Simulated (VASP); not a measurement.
Level of theory: PBE GGA, VASP's PBE PAW potentials (set 64) (plane waves; VASP).

Input for VASP

**INCAR**
```
ALGO = Normal
DIPOL = 0.5 0.5 0.5
EDIFF = 1E-6
ENCUT = 400
GGA = PE
IDIPOL = 3
ISMEAR = 1
LASPH = .TRUE.
LCHARG = .FALSE.
LDIPOL = .TRUE.
LMAXMIX = 6
LORBIT = 11
LREAL = .FALSE.
LVHAR = .TRUE.
LWAVE = .FALSE.
NELM = 100
NELMIN = 4
PREC = Normal
SIGMA = 0.1
SYSTEM = Au(111) slab
```

File KPOINTS:
```
Automatic mesh
0
Gamma
11 11 1
0 0 0
```

File POSCAR:
```
Au(111) slab
1.0
  2.9382408867   0.0000000000   0.0000000000
 -1.4691204433   2.5445914277   0.0000000000
  0.0000000000   0.0000000000  29.6712174682
Au
6
Cartesian
 -0.0000014691   1.6963951333   8.8363776131
  0.0000000000   0.0000000000  11.2396423906
  1.4691219125   0.8481962944  13.6348392912
 -0.0000014691   1.6963951333  16.0363781770
 -1.4691204433   2.5445914277  18.4315750776
  1.4691219125   0.8481962944  20.8348398551
```

POTCAR, in this order: Au (PBE.64 set). Program: vasp_std. Read from the step before: WAVECAR.

The run wrote:

**OSZICAR**
```
       N       E                     dE             d eps       ncg     rms          rms(c)
DAV:   1    -0.187067302211E+02   -0.18707E+02   -0.22851E-03  1346   0.516E-01    0.919E-02
DAV:   2    -0.187067434877E+02   -0.13267E-04   -0.84462E-03  1488   0.103E+00    0.123E-01
DAV:   3    -0.187062708329E+02    0.47265E-03   -0.17850E-03  1484   0.480E-01    0.175E-02
DAV:   4    -0.187062690444E+02    0.17885E-05   -0.44497E-05  1442   0.539E-02    0.266E-03
DAV:   5    -0.187062696779E+02   -0.63351E-06   -0.24363E-06   984   0.101E-02
   1 F= -.18706270E+02 E0= -.18706773E+02  d E =0.150915E-02
```

OUTCAR:
```
------------------------ aborting loop because EDIFF is reached ----------------------------------------
  FORCE on cell =-STRESS in cart. coord.  units (eV):
  Direction    XX          YY          ZZ          XY          YZ          ZX
  --------------------------------------------------------------------------------------
  Total       -2.2463450     -2.2463454     -0.0323598     -0.0000000     -0.0000000     -0.0000000
  in kB      -16.2235624    -16.2235646     -0.2337094     -0.0000000     -0.0000000     -0.0000000
  external PRESSURE =     -10.8936121 kB  Pullay stress =       0.0000000 kB
  volume of cell :      221.84
      direct lattice vectors                 reciprocal lattice vectors
     2.938240887  0.000000000  0.000000000     0.340339693  0.196495199  0.000000000
    -1.469120443  2.544591428  0.000000000     0.000000000  0.392990399  0.000000000
     0.000000000  0.000000000 29.671217468     0.000000000  0.000000000  0.033702695
 POSITION                                       TOTAL-FORCE (eV/Angst)
 -----------------------------------------------------------------------------------
     -0.00000      1.69640      8.83638         0.000000      0.000000     -0.018923
      0.00000      0.00000     11.23964         0.000000      0.000000      0.027255
      1.46912      0.84820     13.63484         0.000000      0.000000     -0.003520
     -0.00000      1.69640     16.03638         0.000000      0.000000      0.003520
      0.00000      0.00000     18.43158         0.000000      0.000000     -0.027255
      1.46912      0.84820     20.83484        -0.000000     -0.000000      0.018923
 -----------------------------------------------------------------------------------
    total drift:                                0.000000      0.000000      0.000000
  FREE ENERGIE OF THE ION-ELECTRON SYSTEM (eV)
  ---------------------------------------------------
  free  energy   TOTEN  =       -18.7062696779 eV

  energy  without entropy=      -18.7077788230  energy(sigma->0) =      -18.70677273

 total charge

# of ion       s       p       d       tot
------------------------------------------
    1        0.544   0.239   8.767   9.551
    2        0.518   0.307   8.771   9.596
    3        0.520   0.316   8.762   9.598
    4        0.520   0.316   8.762   9.598
    5        0.518   0.307   8.771   9.596
    6        0.544   0.239   8.767   9.551
--------------------------------------------------
tot          3.166   1.724  52.601  57.491
```
(Selected blocks of OUTCAR.)

The cell is a thin slab with vacuum, built from Au (fcc): (111) face.
